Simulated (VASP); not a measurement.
Given:

```
Co
1.0
    2.50540     0.00000     0.00000
   -1.25270     2.16974     0.00000
    0.00000     0.00000     4.08930
Co
2
Cartesian
  0.00000   1.44649   1.02232
  1.25270   0.72325   3.06697
```
Starting moments (μB, in the order of the record's atoms Co Co): 3.0 3.0.

All values below come from r2SCAN+rVV10, VASP's PBE PAW potentials (set 64) (plane waves; VASP). Run with 400 eV cut-off, 15×15×8 Γ-centred mesh, first-order Methfessel-Paxton smearing of 0.10 eV, potentials Co.

Energy and stress use the plane-wave basis of the starting cell.

Problem. The ions, cell shape and volume are relaxed. Which structure does the run end with?

Solution. 
```
Co
1.0
    2.45710     0.00000     0.00000
   -1.22855     2.12791     0.00000
    0.00000     0.00000     4.00364
Co
2
Direct
  0.33333   0.66667   0.25000
  0.66667   0.33333   0.75000
```
Space group P6_3/mmc (194), at a tolerance of 0.03 Å. The cell ends with 3.37 μB, on the sites 1.74 1.74 μB.

Problem. How do energy and volume change from the first to the last step?

Solution. The energy (σ→0) changes by -26.5 meV/atom and the volume by -5.8 %, in 6 ionic steps.

The structure comes from a measured Co entry (P6_3/mmc) of the Crystallography Open Database, whose conditions weren't checked. This run relaxes it. Symmetry was kept, so distortions that lower it aren't found.
